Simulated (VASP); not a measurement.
All values below come from PBE GGA, VASP's PBE PAW potentials (set 64) (plane waves; VASP).

A VASP calculation is set up with these files.

File KPOINTS:
```
Automatic mesh
0
Gamma
1 1 1
0 0 0
```

### INCAR
```
ALGO  =  Fast
EDIFF  =  1E-6
ENCUT  =  400
GGA  =  PE
ISMEAR  =  0
ISPIN  =  2
ISYM  =  0
LASPH  =  .TRUE.
LCHARG  =  .FALSE.
LHYPERFINE  =  .TRUE.
LMAXMIX  =  4
LORBIT  =  11
LREAL  =  Auto
LWAVE  =  .TRUE.
MAGMOM  =  63*0.0476
NELECT  =  253.0
NELM  =  100
NELMIN  =  4
NUPDOWN  =  3
PREC  =  Normal
SIGMA  =  0.05
SYSTEM  =  C62Ge
```

POSCAR:
```
C62Ge
1
    7.1465551589     0.0000000000     0.0000000000
    0.0000000000     7.1465551589     0.0000000000
    0.0000000000     0.0000000000     7.1465551589
C Ge
62 1
Direct
  0.4985766968   0.0003961891   0.0006088850
  0.6196318448   0.1286050095   0.1291690611
  0.7483083010   0.2530831103   0.0035727338
  0.8707139872   0.3781047061   0.1291748394
  0.7468745118   0.0035655561   0.2529771347
  0.8706724976   0.1286005170   0.3801510379
  0.9986620880   0.0022708251   0.0012037152
  0.1198075628   0.1276877677   0.1250949695
  0.2450307215   0.2488771102   0.9993176107
  0.3682687871   0.3747149115   0.1219300200
  0.4989605102   0.5003756668   0.9996953826
  0.6259514442   0.6318529340   0.1215962768
  0.7505536650   0.7540704738   0.9993110779
  0.8735139144   0.8777493657   0.1263454377
  0.2472166624   0.9981378327   0.2505514848
  0.3685619977   0.1208868202   0.3741408258
  0.4818719664   0.2437036000   0.2440831585
  0.7553146957   0.5186217526   0.2445821635
  0.8783256992   0.6319114749   0.3739319972
  0.4994962005   0.9995019363   0.5003434873
  0.6257316825   0.1209175425   0.6312567924
  0.7557843335   0.2437608342   0.5179167543
  0.8779410539   0.3747342357   0.6316104934
  0.7493120712   0.9981702501   0.7526298960
  0.8747710741   0.1277430376   0.8800506448
  0.9998657751   0.5016744960   0.0000305664
  0.1226626609   0.6275717742   0.1218653063
  0.2486107600   0.7488252212   0.9964709529
  0.3737475885   0.8781021516   0.1238041016
  0.9962852631   0.2530178302   0.2515256754
  0.1230365898   0.3759711367   0.3756095952
  0.2452447275   0.5016120374   0.2449669403
  0.3676040875   0.6325388035   0.3586488192
  0.4974780017   0.7554159316   0.2453067139
  0.6236964380   0.8769414081   0.3761796886
  0.9992649457   0.0004361654   0.5012775211
  0.1227128909   0.1222045691   0.6270184668
  0.2448960455   0.2444027045   0.5025288845
  0.3680343474   0.3577940344   0.6318287208
  0.6413168971   0.6325571884   0.6322169973
  0.7546205840   0.7554455663   0.5023725826
  0.8760906611   0.8781645981   0.6261070564
  0.2496321351   0.9986365237   0.7502002967
  0.3728757026   0.1222345247   0.8771340181
  0.4973619047   0.2444276022   0.7549970051
  0.6242620576   0.3760065303   0.8768205756
  0.7549499400   0.5016073935   0.7546310623
  0.8779905349   0.6275466490   0.8772178295
  0.0005540516   0.7541196951   0.2492947772
  0.1241183330   0.8760085588   0.3752032307
  0.0002279816   0.5004286287   0.5009715846
  0.1270360414   0.6233506034   0.6250125003
  0.2526047749   0.7477579666   0.4963023463
  0.3764573031   0.8728498129   0.6233849482
  0.0005714288   0.2489082290   0.7548869313
  0.1232915290   0.3744514932   0.8766099437
  0.2527081865   0.4983462617   0.7472151641
  0.3749669372   0.6232795222   0.8728440480
  0.5036607958   0.7477027734   0.7472140464
  0.6246908281   0.8759836647   0.8756861354
  0.0033898510   0.7488643580   0.7513101380
  0.1246032977   0.8742780808   0.8752823063
  0.5617311520   0.4380060519   0.4381866424
```

POTCAR, in this order: C Ge (PBE.64 set). Program: vasp_gam. Read from the step before: WAVECAR.

The resulting files:

OUTCAR:
```
 ion  position               nearest neighbor table
   1  0.499  0.000  0.001-  29 1.53  44 1.53  60 1.55   2 1.56
   2  0.620  0.129  0.129-  17 1.52   5 1.55   1 1.56   3 1.56
   3  0.748  0.253  0.004-   4 1.54  46 1.54  25 1.55   2 1.56
   4  0.871  0.378  0.129-  18 1.54  30 1.54   3 1.54  26 1.58
   5  0.747  0.004  0.253-  35 1.54   6 1.55   2 1.55  14 1.56
   6  0.871  0.129  0.380-  22 1.52   5 1.55  36 1.56  30 1.56
   7  0.999  0.002  0.001-   8 1.53  25 1.53  14 1.55  62 1.57
   8  0.120  0.128  0.125-   7 1.53   9 1.54  30 1.55  15 1.58
   9  0.245  0.249  0.999-  56 1.53  10 1.53   8 1.54  44 1.55
  10  0.368  0.375  0.122-  17 1.52   9 1.53  32 1.54  11 1.56
  11  0.499  0.500  1.000-  46 1.54  58 1.54  10 1.56  12 1.57
  12  0.626  0.632  0.122-  18 1.51  13 1.52  34 1.55  11 1.57
  13  0.751  0.754  0.999-  12 1.52  60 1.53  14 1.54  48 1.55
  14  0.874  0.878  0.126-  49 1.54  13 1.54   7 1.55   5 1.56
  15  0.247  0.998  0.251-  16 1.52  50 1.53  29 1.54   8 1.58
  16  0.369  0.121  0.374-  17 1.51  15 1.52  38 1.55  20 1.56
  17  0.482  0.244  0.244-  16 1.51  10 1.52   2 1.52  63 2.04
  18  0.755  0.519  0.245-  12 1.51  19 1.51   4 1.54  63 2.04
  19  0.878  0.632  0.374-  18 1.51  49 1.52  41 1.55  51 1.57
  20  0.499  1.000  0.500-  35 1.53  54 1.54  16 1.56  21 1.56
  21  0.626  0.121  0.631-  22 1.51  24 1.52  45 1.55  20 1.56
  22  0.756  0.244  0.518-  21 1.51  23 1.52   6 1.52  63 2.04
  23  0.878  0.375  0.632-  22 1.52  55 1.53  47 1.54  51 1.56
  24  0.749  0.998  0.753-  21 1.52  60 1.53  42 1.54  25 1.58
  25  0.875  0.128  0.880-   7 1.53  55 1.54   3 1.55  24 1.58
  26  1.000  0.502  0.000-  27 1.53  48 1.53  56 1.54   4 1.58
  27  0.123  0.628  0.122-  26 1.53  32 1.53  28 1.54  49 1.55
  28  0.249  0.749  0.996-  62 1.53  27 1.54  58 1.55  29 1.58
  29  0.374  0.878  0.124-  34 1.52   1 1.53  15 1.54  28 1.58
  30  0.996  0.253  0.252-   4 1.54  31 1.54   8 1.55   6 1.56
  31  0.123  0.376  0.376-  51 1.54  30 1.54  32 1.56  38 1.57
  32  0.245  0.502  0.245-  33 1.52  27 1.53  10 1.54  31 1.56
  33  0.368  0.633  0.359-  34 1.51  32 1.52  53 1.52  63 2.04
  34  0.497  0.755  0.245-  33 1.51  29 1.52  12 1.55  35 1.56
  35  0.624  0.877  0.376-  20 1.53   5 1.54  41 1.56  34 1.56
  36  0.999  0.000  0.501-  42 1.53  37 1.53  50 1.55   6 1.56
  37  0.123  0.122  0.627-  38 1.52  36 1.53  43 1.54  55 1.55
  38  0.245  0.244  0.503-  39 1.51  37 1.52  16 1.55  31 1.57
  39  0.368  0.358  0.632-  38 1.51  45 1.51  57 1.54  63 2.04
...
```

OSZICAR:
```
       N       E                     dE             d eps       ncg     rms          rms(c)
DAV:   1    -0.542348766167E+03   -0.54235E+03   -0.93390E-06   688   0.954E-03    0.254E-03
RMM:   2    -0.542348765832E+03    0.33504E-06   -0.22591E-06   423   0.383E-03    0.128E-03
RMM:   3    -0.542348765856E+03   -0.23918E-07   -0.91197E-07   443   0.201E-03    0.657E-04
RMM:   4    -0.542348765868E+03   -0.12566E-07   -0.16762E-07   413   0.933E-04
   1 F= -.54234877E+03 E0= -.54234863E+03  d E =-.276824E-03  mag=     3.0000
```

File OUTCAR:
```
------------------------ aborting loop because EDIFF is reached ----------------------------------------
  FORCE on cell =-STRESS in cart. coord.  units (eV):
  Direction    XX          YY          ZZ          XY          YZ          ZX
  --------------------------------------------------------------------------------------
  Total       28.2903042     26.0807046     28.1871333     15.1976893    -15.1734936     15.8992479
  in kB      124.1817998    114.4826443    123.7289256     66.7110681    -66.6048596     69.7905971
  external PRESSURE =     120.7977899 kB  Pullay stress =       0.0000000 kB
  volume of cell :      365.00
      direct lattice vectors                 reciprocal lattice vectors
     7.146555159  0.000000000  0.000000000     0.139927556  0.000000000  0.000000000
     0.000000000  7.146555159  0.000000000     0.000000000  0.139927556  0.000000000
     0.000000000  0.000000000  7.146555159     0.000000000  0.000000000  0.139927556
 POSITION                                       TOTAL-FORCE (eV/Angst)
 -----------------------------------------------------------------------------------
      3.56311      0.00283      0.00435        -0.002938     -0.002480     -0.017019
      4.42823      0.91908      0.92311         0.010359     -0.002669      0.001916
      5.34783      1.80867      0.02553        -0.001184     -0.005951      0.001092
      6.22261      2.70215      0.92316        -0.001006     -0.003114     -0.005510
      5.33758      0.02548      1.80792         0.001390      0.000915     -0.005951
      6.22231      0.91905      2.71677         0.001205      0.001462      0.001023
      7.13699      0.01623      0.00860         0.000753     -0.011357     -0.002392
      0.85621      0.91253      0.89400         0.003039      0.008264     -0.003846
      1.75113      1.77861      7.14168         0.000049      0.004233     -0.002575
      2.63185      2.67792      0.87138         0.003403     -0.001104      0.005087
      3.56585      3.57596      7.14438        -0.001646      0.001761     -0.001617
      4.47340      4.51557      0.86899        -0.000207     -0.001696      0.001701
      5.36387      5.38901      7.14163         0.001156      0.004963     -0.008866
      6.24262      6.27288      0.90293         0.005031     -0.002320     -0.006276
      1.76675      7.13325      1.79058         0.004242     -0.013730      0.002471
      2.63395      0.86392      2.67382         0.005915      0.003932      0.001530
      3.44372      1.74164      1.74435         0.011856      0.005494      0.006602
      5.39790      3.70636      1.74792         0.000958     -0.004778      0.003931
      6.27700      4.51599      2.67233        -0.007413     -0.012232     -0.001395
      3.56968      7.14300      3.57573         0.002590     -0.008047      0.001040
      4.47183      0.86414      4.51131        -0.000567      0.000308      0.002363
      5.40125      1.74205      3.70132        -0.005416     -0.002606      0.000971
      6.27425      2.67806      4.51384         0.003265     -0.001450     -0.004363
      5.35500      7.13348      5.37871        -0.000190     -0.012214     -0.007464
      6.25160      0.91292      6.28933         0.004365      0.001505     -0.000183
      7.14560      3.58524      0.00022         0.002037      0.000905     -0.005305
      0.87662      4.48498      0.87092         0.002436      0.001162      0.007585
      1.77671      5.35152      7.12133         0.006338      0.005459      0.011745
      2.67101      6.27541      0.88477         0.000851      0.010659     -0.006349
      7.12001      1.80821      1.79754         0.002596      0.005922      0.008515
      0.87929      2.68690      2.68431         0.003501     -0.001222      0.005942
      1.75265      3.58480      1.75067         0.002687     -0.004608      0.001579
      2.62710      4.52047      2.56310        -0.000153      0.007471     -0.010631
      3.55525      5.39862      1.75310         0.008248     -0.011470      0.001002
      4.45728      6.26711      2.68839         0.003083      0.007831     -0.005938
      7.14130      0.00312      3.58241         0.007965     -0.004402      0.004801
      0.87697      0.87334      4.48102        -0.002960     -0.002473     -0.003508
      1.75016      1.74664      3.59135        -0.001505      0.004645     -0.009269
      2.63018      2.55699      4.51540        -0.011568     -0.002486      0.018910
      4.58321      4.52060      4.51817         0.002678      0.001175      0.006489
      5.39294      5.39883      3.59023        -0.003249     -0.008244     -0.005975
      6.26103      6.27585      4.47451         0.000154      0.003799      0.003808
      1.78401      7.13681      5.36135         0.000218      0.005818      0.006763
      2.66478      0.87356      6.26849         0.000909     -0.014073      0.010858
      3.55442      1.74682      5.39563         0.005713      0.002922     -0.009570
      4.46132      2.68715      6.26625         0.000698     -0.007160     -0.000245
      5.39529      3.58476      5.39301        -0.010316     -0.002314     -0.006796
      6.27461      4.48480      6.26909        -0.001818      0.006177      0.002902
      0.00396      5.38936      1.78160         0.010722     -0.001200      0.000538
      0.88702      6.26044      2.68141         0.008502      0.004509      0.005494
      0.00163      3.57634      3.58022        -0.004364     -0.005768     -0.006923
      0.90787      4.45481      4.46669         0.003693     -0.001137      0.000472
      1.80525      5.34389      3.54685         0.000813     -0.003444     -0.000210
      2.69037      6.23787      4.45505        -0.003239     -0.001367      0.012335
      0.00408      1.77884      5.39484        -0.004157     -0.001573     -0.009749
      0.88111      2.67604      6.26474        -0.008068     -0.002348      0.009165
      1.80599      3.56146      5.34001        -0.005621      0.010916      0.000411
      2.67972      4.45430      6.23783        -0.009356      0.010331     -0.003147
      3.59944      5.34350      5.34001        -0.012260      0.005293      0.002567
      4.46439      6.26027      6.25814        -0.009743      0.005573      0.006096
      0.02423      5.35180      5.36928        -0.005667      0.002777     -0.010366
      0.89048      6.24808      6.25525         0.000498      0.008768     -0.002735
      4.01444      3.13023      3.13153        -0.019305      0.016088      0.006474
 -----------------------------------------------------------------------------------
    total drift:                               -0.011898      0.000195      0.005031
  FREE ENERGIE OF THE ION-ELECTRON SYSTEM (eV)
  ---------------------------------------------------
  free  energy   TOTEN  =      -542.3487658683 eV

  energy  without entropy=     -542.3484890441  energy(sigma->0) =     -542.34862746

 total charge

# of ion       s       p       d       tot
------------------------------------------
    1        0.834   1.765   0.000   2.598
    2        0.824   1.746   0.000   2.571
    3        0.828   1.758   0.000   2.585
    4        0.826   1.748   0.000   2.573
    5        0.834   1.749   0.000   2.584
    6        0.824   1.747   0.000   2.571
    7        0.829   1.767   0.000   2.597
    8        0.828   1.762   0.000   2.590
    9        0.836   1.775   0.000   2.611
   10        0.829   1.773   0.000   2.602
   11        0.828   1.751   0.000   2.578
   12        0.829   1.773   0.000   2.602
   13        0.830   1.778   0.000   2.608
   14        0.828   1.760   0.000   2.588
   15        0.837   1.771   0.000   2.608
   16        0.831   1.777   0.000   2.607
   17        0.837   1.770   0.000   2.607
   18        0.839   1.766   0.000   2.605
   19        0.829   1.773   0.000   2.602
   20        0.834   1.757   0.000   2.590
   21        0.831   1.777   0.000   2.607
...
```
(Selected blocks of OUTCAR.)

OUTCAR:
```
 val. band max:       13.7739217710   @ k =   0.0000   0.0000   0.0000

 cond. band min:      11.2669434838   @ k =   0.0000   0.0000   0.0000


 Fermi energy:        13.8814395798

 spin component 1

 k-point     1 :       0.0000    0.0000    0.0000
  band No.  band energies     occupation
      1     -11.8113      1.00000
      2      -9.6945      1.00000
      3      -9.6836      1.00000
      4      -9.6423      1.00000
      5      -9.6066      1.00000
      6      -9.3527      1.00000
      7      -9.1466      1.00000
      8      -7.5919      1.00000
      9      -7.5649      1.00000
     10      -7.5235      1.00000
     11      -7.4690      1.00000
     12      -7.4490      1.00000
     13      -7.4163      1.00000
     14      -7.4138      1.00000
     15      -7.3162      1.00000
     16      -7.2766      1.00000
     17      -7.2054      1.00000
     18      -6.9693      1.00000
     19      -6.7084      1.00000
     20      -6.0871      1.00000
     21      -6.0690      1.00000
     22      -5.9230      1.00000
     23      -5.0368      1.00000
     24      -3.7141      1.00000
     25      -3.6989      1.00000
     26      -3.6604      1.00000
     27      -3.6534      1.00000
     28      -3.2160      1.00000
     29      -3.1887      1.00000
     30      -3.1245      1.00000
     31      -3.0849      1.00000
     32      -3.0699      1.00000
     33      -2.9309      1.00000
     34      -2.6370      1.00000
     35      -2.4668      1.00000
     36      -2.4134      1.00000
     37      -2.4127      1.00000
     38      -2.3774      1.00000
     39      -2.3637      1.00000
     40      -2.2429      1.00000
     41      -2.2100      1.00000
     42      -2.1863      1.00000
     43      -2.1497      1.00000
     44      -0.8114      1.00000
     45      -0.6702      1.00000
     46       0.7674      1.00000
     47       0.7712      1.00000
     48       0.7858      1.00000
     49       0.7902      1.00000
...
```

At this cut-off the stress carries a Pulay error, which pulls relaxed volumes low. The cell is charged, with a uniform compensating background.  The supercell is sampled at Γ alone, which is coarse: total energies, pressure and levels can be off, energies of defects by several tenths of an eV.

The cell is a supercell with a defect, built from C (diamond): Ge_C-vac_C, charge -1.
